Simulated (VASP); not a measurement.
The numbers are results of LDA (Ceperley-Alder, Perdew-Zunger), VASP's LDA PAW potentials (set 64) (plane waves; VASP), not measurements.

The input files of a VASP run:

**KPOINTS**
```
Automatic mesh
0
Gamma
10 10 6
0 0 0
```

**INCAR**
```
ALGO  =  Normal
EDIFF  =  1E-7
EDIFFG  =  -0.01
ENCUT  =  520
IBRION  =  2
ISIF  =  4
ISMEAR  =  1
LASPH  =  .True.
LCHARG  =  .False.
LMAXMIX  =  4
LREAL  =  .False.
LWAVE  =  .False.
NELM  =  100
NSW  =  30
PREC  =  Accurate
SIGMA  =  0.1
SYSTEM  =  TiSe2
```

### POSCAR
```
TiSe2
1
    1.7575158642    -3.0441068382     0.0000000000
    1.7575158642     3.0441068382     0.0000000000
    0.0000000000     0.0000000000     5.8964462550
Ti Se
1 2
Direct
  0.0000000000   0.0000000000   0.0000000000
  0.3333330000   0.6666670000   0.2653680438
  0.6666670000   0.3333330000   0.7346319562
```

POTCAR, in this order: Ti_sv Se (LDA.64 set). Program: vasp_std.

### Question
What will the output report for the number of irreducible k-points (NKPTS), largest plane-wave count, number of space-group operations, FFT grid (NGX, NGY, NGZ)?

### Answer

| Property | Result |
|---|---|
| number of irreducible k-points (NKPTS) | 72 |
| largest plane-wave count | 1738 |
| number of space-group operations | 12 |
| FFT grid (NGX, NGY, NGZ) | 28 × 28 × 48 |

The compound is TiSe2 in the 1T layered structure. This cell is one point of a volume scan, at 1.06 of the reference volume. Symmetry was kept, so distortions that lower it aren't found.
